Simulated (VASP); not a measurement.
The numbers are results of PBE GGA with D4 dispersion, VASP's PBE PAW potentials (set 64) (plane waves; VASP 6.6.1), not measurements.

The input files of a VASP run:

INCAR:
```
ALGO = Normal
EDIFF = 1E-7
ENCUT = 520
GGA = PE
ISIF = 2
ISMEAR = -5
IVDW = 13
LASPH = T
LCHARG = T
LMAXMIX = 4
LORBIT = 11
LREAL = F
LWAVE = F
NEDOS = 601
NELM = 100
PREC = Accurate
SYSTEM = TlBr
```

POSCAR:
```
TlBr
4.0018770
  0.9999999733   0.0000000000   0.0000000000
  0.0000000000   0.9999999733   0.0000000000
  0.0000000000   0.0000000000   0.9999999733
Tl Br
1 1
Cart
  0.0000000000   0.0000000000   0.0000000000
  0.4999999867   0.4999999867   0.4999999867
```

### KPOINTS
```
kpoints
0
gamma
 8 8 8
```

POTCAR, in this order: Tl_d Br (PBE.64 set). Program: vasp_std.

Unless said otherwise, spin-orbit coupling is left out, though it shifts the bands of the heavy elements here.

**Question.** Predict the energy per atom (σ→0), dispersion energy, band gap (on the k-mesh).

**Answer.** 
The energy per atom (σ→0) is -3.110 eV/atom and the dispersion energy comes out as -0.680 eV. The band gap (on the k-mesh) is 1.91 eV.

OSZICAR:
```
...
DAV:   7    -0.553864363141E+01    0.26083E-01   -0.14749E-01  1016   0.186E+00    0.858E-01
DAV:   8    -0.553947157671E+01   -0.82795E-03   -0.17865E-02  1040   0.986E-01    0.135E-01
DAV:   9    -0.553924268020E+01    0.22890E-03   -0.15089E-03  1144   0.232E-01    0.752E-02
DAV:  10    -0.553938472345E+01   -0.14204E-03   -0.37448E-04  1046   0.111E-01    0.215E-02
DAV:  11    -0.553938012286E+01    0.46006E-05   -0.49900E-05  1064   0.520E-02    0.586E-03
DAV:  12    -0.553938094314E+01   -0.82028E-06   -0.38544E-06  1070   0.132E-02    0.201E-03
DAV:  13    -0.553938099746E+01   -0.54318E-07   -0.22922E-07  1066   0.344E-03
   1 F= -.62191634E+01 E0= -.62191634E+01  d E =0.000000E+00
```

The compound is TlBr in the CsCl type structure. It was relaxed first.
